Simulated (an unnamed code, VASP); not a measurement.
**Cross-check of ZrSe2 between VASP and the unnamed code**

Aim: how closely do two programs agree when they are given the same cell, functional and k mesh? Of the first pair: The structure shown is the start of the unnamed-code relaxation below; VASP solves that cell, so the two are compared at the walk's first step.

Calculated with the unnamed code; plane waves, with VASP 6.6.1 beside it; LDA.

## 1. Set-up

The cell holds 3 atoms: 1 Zr and 2 Se. Cell: a = 3.750 Å, b = 3.750 Å, c = 30.460 Å, α = 90.0°, β = 90.0°, γ = 120.0°. Vacuum lies along c. The height across the vacuum is the one that the program set for its solve, not the one typed.

## 2. The unnamed code: relaxation, LDA

The unnamed code runs on its PAW soft_1 files.

The two programs are compared at the cell with which this relaxation starts, whose forces are those of its first step.

File input.yaml:

```yaml
crystal:
  lattice:
    - [3.75, 0.0, 0.0]
    - [-1.875, 3.2476, 0.0]
    - [0.0, 0.0, 20.0]
  atoms:
    - { symbol: Zr, position: [0.333333, 0.666667, 0.5] }
    - { symbol: Se, position: [0.666667, 0.333333, 0.58325] }
    - { symbol: Se, position: [0.666667, 0.333333, 0.41675] }
  periodic: [true, true, false]
kpoints:
  mp_grid: { grid: [9, 9, 1] }
hamiltonian:
  xc: lda
  pseudopotentials: { kind: paw, paw: { folder: soft_1 }, xc_functional: pbe }
scf:
  occupations: { method: gaussian, width: 0.02 }
output:
  forces: true
  stress: true
  eigenvalues: true
  write_density: true
  write_potential: true
  elf: true
  volumetric_format: npy
relax:
  adjacent_minimum: "off"
  f_tol: 0.005
  max_steps: 80
  cell: { stress_2d_tol: 0.02 }
```

Launch:

```bash
> dft run input.yaml --threads 4 --pin off --max-ram 16384MiB --backend cpu --events-out ev --progress --plain --runs-dir out
```

Numbers of over 12 decimals in the logs are rounded to 6 here.

The log of the run:

```text
Warning: crystal.periodic: the lattice vector that does not repeat stood 0.000° off the slab's normal, 20.000 Å along it as the deck builds it. The run solves the slab on a vector along the normal, 30.460 Å long, with every atom where it was (on the deck's vector they left 16.67 Å outside them, and the widest stretch free of ions among them is 1.67 Å). A fractional position that the run reports is one of the run's ce [...]
Warning: the atoms were moved onto the symmetric positions of the space group found under crystal.symmetry.tolerance 1.0e-5 (fractional; no operation is sought that the atoms, as they stand in a round, miss by more than twice it, and no atom is moved by as much as it), and the run uses the moved positions. Before a round's move an operation carried an atom to 5.00e-6 Å from where it should land, the largest such dist [...]
[...]
SCF iter   3: F=—  HF=-14847.461849 eV  |F-HF|=—  |Δ(HF+E_count)|=   8.43e-5  Δρ=3.36e-4  dr2=1.76e-3  ethr=3.22e-6  ⟨swp⟩=3.0  Hψ=568  notcnv=0
SCF iter   4: F=—  HF=-14847.461591 eV  |F-HF|=—  |Δ(HF+E_count)|=   2.59e-4  Δρ=1.20e-4  dr2=5.97e-5  ethr=3.22e-6  ⟨swp⟩=2.9  Hψ=491  notcnv=0
SCF iter   5: F=—  HF=-14847.461594 eV  |F-HF|=—  |Δ(HF+E_count)|=   3.75e-6  Δρ=2.09e-5  dr2=2.75e-6  ethr=1.36e-7  ⟨swp⟩=3.6  Hψ=606  notcnv=0
SCF iter   6: F=—  HF=-14847.461669 eV  |F-HF|=—  |Δ(HF+E_count)|=   7.43e-5  Δρ=6.16e-6  dr2=1.67e-7  ethr=6.26e-9  ⟨swp⟩=2.9  Hψ=679  notcnv=0
SCF iter   7: F=—  HF=-14847.461669 eV  |F-HF|=—  |Δ(HF+E_count)|=   4.43e-7  Δρ=2.15e-6  dr2=1.92e-8  ethr=3.81e-10  ⟨swp⟩=4.0  Hψ=724  notcnv=0
SCF iter   8: F=—  HF=-14847.461669 eV  |F-HF|=—  |Δ(HF+E_count)|=   8.59e-8  Δρ=2.29e-7  dr2=3.38e-10  ethr=4.36e-11  ⟨swp⟩=3.2  Hψ=652  notcnv=0
SCF iter   9: F=—  HF=-14847.461669 eV  |F-HF|=—  |Δ(HF+E_count)|=   1.16e-9  Δρ=5.71e-8  dr2=1.55e-11  ethr=1.00e-12  ⟨swp⟩=3.0  Hψ=643  notcnv=0
SCF iter  10: F=-14847.461669 eV  HF=-14847.461669 eV  |F-HF|=3.64e-11  |Δ(HF+E_count)|=  5.46e-11  Δρ=1.69e-8  dr2=1.69e-12  ethr=1.00e-12  ⟨swp⟩=11.1  Hψ=2051  notcnv=0
SCF 4 converged in 10 iterations: F = -14847.461669 eV  dr2 = 1.69e-12
relax step   4: F+E_penalty+E_count = -14847.46166926 eV  Δ(F+E_penalty+E_count) = -2.527e-2 eV  max|allowed force component| = 3.631e-2 eV/Å  Δτ_max = 0.0415 Å  P = -0.204 N/m  Ω = 345.339 Å³  energy of the carried Pulay correction = +4.971e-4 eV  fix = [c, alpha, beta]  reactions: c -0.000 N/m  (10 SCF iters, accepted)
[...]
relax step   5: F+E_penalty+E_count = -14847.46193724 eV  Δ(F+E_penalty+E_count) = -2.680e-4 eV  max|allowed force component| = 2.871e-3 eV/Å  Δτ_max = 0.0009 Å  P = +0.006 N/m  Ω = 344.300 Å³  energy of the carried Pulay correction = +5.180e-4 eV  fix = [c, alpha, beta]  reactions: c +0.000 N/m  (5 SCF iters, dr2 threshold 8.24e-8 eV, accepted)
[...]
relax step   6: F+E_penalty+E_count = -14847.46141193 eV  Δ(F+E_penalty+E_count) = +5.253e-4 eV  max|allowed force component| = 2.796e-3 eV/Å  Δτ_max = 0.0000 Å  P = +0.006 N/m  Ω = 344.300 Å³  fix = [c, alpha, beta]  reactions: c +0.000 N/m  stress off target by 5.70e-3 N/m on what of the cell is left free  SCF on the basis re-selected at this cell (its energy is not comparable with the rows above)  (8 SCF iters)
basis re-selected at this cell: Δ(F+E_penalty+E_count) = +5.253e-4 eV, ΔP = +0.000 N/m vs the last step (what re-selecting the basis moved, of the pressure what is left beyond the Pulay correction that the steps carried, after the strain that the cell walked since its last selection, with what the two solves' SCF thresholds leave and, on support functions, any second-order correction that the steps lacked; it is no measure of the basis error at this ecutwfc). The dense FFT grid was sized anew with the basis: this SCF ran on 25×25×216 points, the steps before it on 27×27×216, so part of this shift can come from that change (see relax.cell in the input reference). [rest of the remark cut]
SCF converged after 8 iterations
Free energy (F): -14847.461412 eV
Harris-Foulkes:  -14847.461412 eV  (|F-HF|=6.00e-11)
Internal energy: -14847.461412 eV  (E = F + TS)
E sigma→0 (E₀):  -14847.461412 eV
Fermi energy:    -6.125244 eV
--- Per-component energies (eV) ---
  E_band       = -1538.529830
  E_kinetic    = 540.966032
  E_local      = -97098.979477  (includes V_loc(G=0)·N_el)
  E_nonlocal   = -623.145946
  E_hartree    = 48246.756930
  E_xc         = -324.156289
  E_vxc        = -364.959078  (∫ρ·V_xc dr)
  E_paw        = -6950.342518  (= ΣΔE_a)
  E_vpaw       = -485.924342  (= ΣTr[D̂ρ^β])
  E_aug_tail   = -0.000785  (compensation charges beyond the density's cutoff)
  E_ewald      = 41356.635522
  E_core_change = 4.805120  (= ΣΔE_core)
  E_smearing   = -0.000000  (= −TS)
  E_closure    = 0.000000  (closes the sum)
  Σ components = -14847.461412   (vs F -14847.461412, Δ=0.00e0)
--- Forces (eV/Å), atoms counted from 1 ---
  atom   1  Zr     0.00000000    -0.00000000     0.00000000
  atom   2  Se     0.00000000    -0.00000000    -0.00279574
  atom   3  Se     0.00000000     0.00000000     0.00279574
  max |Σ_I F_I| component: 7.86e-17 eV/Å
--- 2D stress c σ (N/m, compression-positive) ---
        0.005704       0.000000       0.000000
        0.000000       0.005704       0.000000
        0.000000       0.000000       0.000000
  P = ½ c Tr σ = 0.0057 N/m
--- Band table (eV; the first three rows and the last of 12) ---
  k-point 0: bands = ["-54.8741", "-52.9163", "-52.9163", "-52.9161", "-52.9161", "-52.8964", "-52.8964", "-52.8958", "-52.8958", "-52.8875", "-52.8856", "-32.9835", "-32.8916", "-32.8916", "-19.1830", "-18.1814", "-10.4206", "-7.6762", "-7.6762", "-6.9924", "-6.6989", "-6.6989", "-4.5593", "-2.7212", "-2.7212", "-2.6091", "-2.6091"]
  k-point 1: bands = ["-54.8717", "-52.9161", "-52.9161", "-52.9161", "-52.9160", "-52.8964", "-52.8962", "-52.8959", "-52.8958", "-52.8874", "-52.8855", "-32.9748", "-32.9274", "-32.8993", "-19.0644", "-18.1453", "-10.2523", "-8.1281", "-7.5607", "-7.4792", "-6.9316", "-6.5477", "-4.7454", "-2.8855", "-2.8766", "-2.7219", "-2.4226"]
  k-point 2: bands = ["-54.8657", "-52.9161", "-52.9157", "-52.9156", "-52.9155", "-52.8965", "-52.8960", "-52.8958", "-52.8956", "-52.8873", "-52.8853", "-33.0167", "-32.9528", "-32.9186", "-18.7507", "-18.0496", "-9.8586", "-8.9810", "-8.2493", "-7.4083", "-7.2742", "-6.6866", "-5.3163", "-2.9275", "-2.8972", "-2.7151", "-1.8109"]
  k-point 11: bands = ["-54.8512", "-52.9156", "-52.9154", "-52.9153", "-52.9137", "-52.8968", "-52.8962", "-52.8961", "-52.8937", "-52.8869", "-52.8849", "-33.1229", "-33.0693", "-32.8995", "-17.8990", "-17.7737", "-9.9220", "-9.5011", "-9.1003", "-8.7949", "-8.0692", "-7.1707", "-4.9848", "-3.5510", "-1.8284", "-1.6915", "-0.9449"]
--- Relaxed structure (5 steps of the walk, 4 accepted, 1 SCFs on fresh bases) ---
  F+E_penalty+E_count = -14847.46141193 eV   max|allowed force component| = 2.796e-3 eV/Å   (the final SCF, on the basis selected at the relaxed cell)
  cell:  # Å, volume = 344.3002 Å³
    - [3.612754, 0.0, 0.0]
    - [-1.806377, 3.128736, 0.0]
    - [0.0, 0.0, 30.46]
  atoms:
    - { symbol: Zr, position: [0.333333, 0.666667, 0.328299] }
    - { symbol: Se, position: [0.666667, 0.333333, 0.383221] }
    - { symbol: Se, position: [0.666667, 0.333333, 0.273378] }
```

It took 24 s on 4 threads of Arm Neoverse V1, shared host; peak memory 0.7 GiB.

## 3. VASP: single point, LDA, start cell, pair 1

The same cell, functional (in two slightly different forms), mesh and smearing now go to VASP, with its own data sets.

Lines of VASP's logs that name or quote its potential files are left out.

File INCAR:

```
SYSTEM = ZrSe2
PREC = Accurate
ENCUT = 400
EDIFF = 1E-06
NELM = 120
ISMEAR = 0
SIGMA = 0.02
LREAL = .FALSE.
ALGO = Normal
GGA = CA
NBANDS = 18
LASPH = .TRUE.
LORBIT = 11
LWAVE = .FALSE.
LCHARG = .FALSE.
ISIF = 2
LDIPOL = .TRUE.
IDIPOL = 3
DIPOL = 0.5 0.5 0.328
LVHAR = .TRUE.
GGA_COMPAT = .FALSE.
EFERMI = MIDGAP
NELMDL = -8
KPAR = 2
```

File POSCAR:

```
ZrSe2
1.0
    3.7500030000      0.0000000000      0.0000000000
   -1.8750010000      3.2475980000      0.0000000000
    0.0000000000      0.0000000000     30.4600000000
Zr Se
1 2
Direct
    0.3333331931      0.6666665640      0.3282994091
    0.6666665402      0.3333334360      0.3829612607
    0.6666665402      0.3333334360      0.2736375575
```

File KPOINTS:

```
Automatic mesh
0
Gamma
9 9 1
0 0 0
```

The projector-augmented-wave data sets are Zr_sv and Se (LDA family, release 64).

Launch:

```bash
> mpirun -np 2 vasp_std
```

The log of the run:

```text
[banner, memory and clock lines left out]
running    2 mpi-ranks, on    1 nodes
 distrk:  each k-point on    1 cores,    2 groups
 distr:  one band on    1 cores,    1 groups

 POSCAR found type information on POSCAR ZrSe
 POSCAR found :  2 types and       3 ions
 LDA part: xc-table for (Slater(with rela. corr.)+CA(PZ))
 , standard interpolation
 POSCAR, INCAR and KPOINTS ok, starting setup
 FFT: planning ... GRIDC
 FFT: planning ... GRID_SOFT
 FFT: planning ... GRID
 WAVECAR not read
 entering main loop
       N       E                     dE             d eps       ncg     rms          rms(c)
DAV:   1     0.130453201210E+03    0.13045E+03   -0.90450E+03   576   0.776E+02
DAV:   2    -0.591718897401E+01   -0.13637E+03   -0.13417E+03   594   0.188E+02
DAV:   3    -0.224793204548E+02   -0.16562E+02   -0.16521E+02   816   0.580E+01
DAV:   4    -0.227411539033E+02   -0.26183E+00   -0.26111E+00   614   0.806E+00
DAV:   5    -0.227559975861E+02   -0.14844E-01   -0.14826E-01   704   0.131E+00
DAV:   6    -0.227561335505E+02   -0.13596E-03   -0.13586E-03   590   0.160E-01
DAV:   7    -0.227561384951E+02   -0.49446E-05   -0.49437E-05   672   0.213E-02
DAV:   8    -0.227561385514E+02   -0.56336E-07   -0.56283E-07   534   0.319E-03    0.124E+01
DAV:   9    -0.210578964404E+02    0.16982E+01   -0.67005E+00   494   0.133E+01    0.512E+00
DAV:  10    -0.209658891971E+02    0.92007E-01   -0.66688E-01   494   0.443E+00    0.230E+00
DAV:  11    -0.209469763934E+02    0.18913E-01   -0.12509E-01   580   0.185E+00    0.428E-01
DAV:  12    -0.209453964029E+02    0.15800E-02   -0.93123E-03   522   0.688E-01    0.185E-01
DAV:  13    -0.209452354493E+02    0.16095E-03   -0.11064E-03   566   0.231E-01    0.632E-02
DAV:  14    -0.209452639757E+02   -0.28526E-04   -0.13288E-04   554   0.574E-02    0.309E-02
[...]
DAV:  18    -0.209457694567E+02   -0.53671E-04   -0.28892E-06   528   0.639E-03    0.268E-03
DAV:  19    -0.209458258384E+02   -0.56382E-04   -0.32055E-06   460   0.594E-03    0.296E-03
DAV:  20    -0.209458448226E+02   -0.18984E-04   -0.66763E-07   478   0.271E-03    0.944E-04
DAV:  21    -0.209458520149E+02   -0.71922E-05   -0.33794E-07   448   0.148E-03    0.675E-04
DAV:  22    -0.209458564861E+02   -0.44713E-05   -0.10033E-07   376   0.866E-04    0.421E-04
DAV:  23    -0.209458591160E+02   -0.26298E-05   -0.65684E-08   364   0.565E-04    0.125E-04
DAV:  24    -0.209458608354E+02   -0.17195E-05   -0.44734E-08   368   0.457E-04    0.164E-04
DAV:  25    -0.209458613384E+02   -0.50297E-06   -0.50405E-09   272   0.215E-04
   1 F= -.20945861E+02 E0= -.20945861E+02  d E =-.373074-138
```

Parts of OUTCAR (step 3):

```text
ion  position               nearest neighbor table
   1  0.333  0.667  0.328-   3 2.73   2 2.73   3 2.73   2 2.73   3 2.73   2 2.73
   2  0.667  0.333  0.383-   1 2.73   1 2.73   1 2.73
   3  0.667  0.333  0.274-   1 2.73   1 2.73   1 2.73

  LATTYP: Found a hexagonal cell.
 ALAT       =     3.7500030000
 C/A-ratio  =     8.1226601685

 Subroutine GETGRP returns: Found 12 space group operations
 (whereof  6 operations were pure point group operations)

The static configuration has the point symmetry C_3v.
 The point group associated with its full space group is D_3h.

 Found     12 irreducible k-points:

   k-points           NKPTS =     12   k-points in BZ     NKDIM =     12   number of bands    NBANDS=     18

   dimension x,y,z NGX =    24 NGY =   24 NGZ =  200
   dimension x,y,z NGXF=    48 NGYF=   48 NGZF=  400

   ENCUT  =  400.0 eV  29.40 Ry    5.42 a.u.   6.12  6.12 49.67*2*pi/ulx,y,z

   NELECT =      24.0000    total number of electrons

 k-points in reciprocal lattice and weights: Automatic mesh
   0.00000000  0.00000000  0.00000000       0.012
   0.11111111  0.00000000  0.00000000       0.074
   0.22222222  0.00000000  0.00000000       0.074
   0.33333333  0.00000000  0.00000000       0.074
   0.44444444  0.00000000  0.00000000       0.074
   0.11111111  0.11111111  0.00000000       0.074
   0.22222222  0.11111111  0.00000000       0.148
   0.33333333  0.11111111  0.00000000       0.148
   0.44444444  0.11111111  0.00000000       0.074
   0.22222222  0.22222222  0.00000000       0.074
   0.33333333  0.22222222  0.00000000       0.148
   0.33333333  0.33333333  0.00000000       0.025

 dipolmoment           0.000000      0.000000      0.000002 electrons x Angstroem

 average (electrostatic) potential at core
       1 -87.9131       2 -67.5010       3 -67.5010

 E-fermi :  -4.0354

 k-point     1 :       0.0000    0.0000    0.0000
  band No.  band energies     occupation
    ...
      8      -5.7673      2.00000
      9      -5.7673      2.00000
     10      -4.8387      2.00000
     11      -4.8387      2.00000
     12      -4.7123      2.00000
     13      -2.4495      0.00000
     14      -0.9966      0.00000
     15      -0.9966      0.00000
     16      -0.8300      0.00000
     17      -0.8300      0.00000
    ...

 k-point     2 :       0.1111    0.0000    0.0000
  band No.  band energies     occupation
    ...
      8      -6.1636      2.00000
      9      -5.6680      2.00000
     10      -5.3657      2.00000
     11      -5.0373      2.00000
     12      -4.4620      2.00000
     13      -2.6757      0.00000
     14      -1.1480      0.00000
     15      -0.9796      0.00000
     16      -0.9352      0.00000
     17      -0.7316      0.00000
    ...

 k-point     3 :       0.2222    0.0000    0.0000
  band No.  band energies     occupation
    ...
      8      -6.9173      2.00000
      9      -6.0765      2.00000
     10      -5.4510      2.00000
     11      -5.4173      2.00000
     12      -4.5205      2.00000
     13      -3.2439      0.00000
     14      -1.1210      0.00000
     15      -0.9987      0.00000
     16      -0.9860      0.00000
     17      -0.1709      0.00000
    ...

  Total       -3.0011182     -3.0011184     -1.1625480     -0.0000005     -0.0000000      0.0000000
  in kB      -12.9619367    -12.9619378     -5.0210866     -0.0000020     -0.0000000      0.0000000
  external PRESSURE =     -10.3149870 kB  Pullay stress =       0.0000000 kB

  energy-cutoff  :      400.00
  volume of cell :      370.96
      direct lattice vectors                 reciprocal lattice vectors
     3.750003000  0.000000000  0.000000000     0.266666453  0.153959901  0.000000000
    -1.875001000  3.247598000  0.000000000     0.000000000  0.307919884  0.000000000
     0.000000000  0.000000000 30.460000000     0.000000000  0.000000000  0.032829941

 POSITION                                       TOTAL-FORCE (eV/Angst)
 -----------------------------------------------------------------------------------
     -0.00000      2.16506     10.00000        -0.000000     -0.000000      0.000000
      1.87500      1.08253     11.66500         0.000000      0.000000     -0.336566
      1.87500      1.08253      8.33500         0.000000      0.000000      0.336566
 -----------------------------------------------------------------------------------
    total drift:                                0.001101      0.000331     -0.000043

  FREE ENERGIE OF THE ION-ELECTRON SYSTEM (eV)
  ---------------------------------------------------
  free  energy   TOTEN  =       -20.9458613384 eV

  energy  without entropy=      -20.9458613384  energy(sigma->0) =      -20.94586134

 vacuum level on the upper side and lower side of the slab         2.130         2.130

 total charge
# of ion       s       p       d       tot
------------------------------------------
    1        2.167   5.992   1.509   9.667
    2        1.468   2.367   0.027   3.862
    3        1.468   2.367   0.027   3.862
--------------------------------------------------
tot          5.103  10.726   1.563  17.392

[... 3 further parts left out ...]
```

The run ends at a pressure of -1.03 GPa, with forces up to 0.34 eV/Å.

## 4. Differences

Known differences besides the potentials themselves: the two LDA forms differ slightly; the unnamed code cuts the interaction across the vacuum, VASP repeats the sheet with a dipole correction (LDIPOL); the data sets hold 44 valence electrons in the unnamed code (on its PAW soft_1 files) and 24 in VASP; VASP's log shows a relativistic correction to its local exchange, the unnamed code's none; the unnamed code takes its cutoff from its data sets, VASP runs at 400 eV. Total energies have different zeros and are not compared.

Forces (eV/Å; atoms numbered as in POSCAR):

| atom | unnamed code x, y, z | VASP x, y, z |
| --- | --- | --- |
| Zr1 | 0.000, 0.000, 0.000 | 0.000, 0.000, 0.000 |
| Se2 | 0.000, 0.000, -0.372 | 0.000, 0.000, -0.337 |
| Se3 | 0.000, 0.000, 0.372 | 0.000, 0.000, 0.337 |

The forces differ by 17 meV/Å r.m.s., which is 10.5 % of the r.m.s. force of 0.159 eV/Å (both taken over all components). Where the cell holds vacuum, a pressure given here is an average over it and none of the material.

## 5. The unnamed code: relaxation, LDA

This run makes the geometry at which the two programs are then compared.

The structure compared here is the end of the unnamed-code relaxation.

This is the run of step 2 again, met here at its other cell.

## 6. VASP: single point, LDA, relaxed cell, pair 2

The same cell, functional (in two slightly different forms), mesh and smearing now go to VASP, with its own data sets.

INCAR is that of step 3.

File POSCAR:

```
ZrSe2
1.0
    3.6127536101      0.0000000000      0.0000000000
   -1.8063768051      3.1287364040      0.0000000000
    0.0000000000      0.0000000000     30.4600000000
Zr Se
1 2
Direct
    0.3333333333      0.6666666667      0.3282994091
    0.6666666667      0.3333333333      0.3832209856
    0.6666666667      0.3333333333      0.2733778326
```

KPOINTS is that of step 3.

Launch:

```bash
> mpirun -np 2 vasp_std
```

The log of the run:

```text
[... set-up lines as in an earlier step ...]
 entering main loop
       N       E                     dE             d eps       ncg     rms          rms(c)
DAV:   1     0.132946485109E+03    0.13295E+03   -0.91408E+03   592   0.785E+02
DAV:   2    -0.577490071463E+01   -0.13872E+03   -0.13592E+03   584   0.194E+02
DAV:   3    -0.223131807667E+02   -0.16538E+02   -0.16501E+02   830   0.586E+01
DAV:   4    -0.225691497929E+02   -0.25597E+00   -0.25545E+00   600   0.828E+00
[...]
DAV:  23    -0.210521326717E+02   -0.50476E-05   -0.16638E-07   382   0.101E-03    0.308E-04
DAV:  24    -0.210521356058E+02   -0.29340E-05   -0.10969E-07   428   0.893E-04    0.291E-04
DAV:  25    -0.210521361651E+02   -0.55927E-06   -0.94179E-09   304   0.452E-04
   1 F= -.21052136E+02 E0= -.21052136E+02  d E =-.150805-130
```

From OUTCAR (step 6):

```text
  Total        0.0653554      0.0653554      0.0943885     -0.0000000      0.0000000      0.0000000
  in kB        0.3041270      0.3041270      0.4392306     -0.0000000      0.0000000      0.0000000
  external PRESSURE =       0.3491615 kB  Pullay stress =       0.0000000 kB

 POSITION                                       TOTAL-FORCE (eV/Angst)
 -----------------------------------------------------------------------------------
     -0.00000      2.08582     10.00000         0.000000     -0.000000      0.000000
      1.80638      1.04291     11.67291        -0.000000      0.000000      0.041175
      1.80638      1.04291      8.32709        -0.000000     -0.000000     -0.041175
 -----------------------------------------------------------------------------------
    total drift:                               -0.000000      0.000000      0.000030

  FREE ENERGIE OF THE ION-ELECTRON SYSTEM (eV)
  ---------------------------------------------------
  free  energy   TOTEN  =       -21.0521361651 eV

  energy  without entropy=      -21.0521361651  energy(sigma->0) =      -21.05213617

[... 1 part as in an earlier step ...]

[... 2 further parts left out ...]
[key lines of the parts left out:]
E-fermi :  -3.8851
```

The run ends at a pressure of 0.03 GPa, with forces up to 0.041 eV/Å.

(Continued in part 2 of 2.)

[Lines on the potential files, build, host, timing and source positions are cut from VASP's logs without a mark.]

[Logs are printed without paths, hosts, clocks, repeated set-up lines and the standing remarks that a program may print on its own settings, such as how far it seeks lower states.]

[Hosts, paths, dates, database ids (printed as entryN), source tags and the programs' standing remarks are cut or masked in the printed files.]

[VASP runs that did not converge can be left out without a line of their own.]
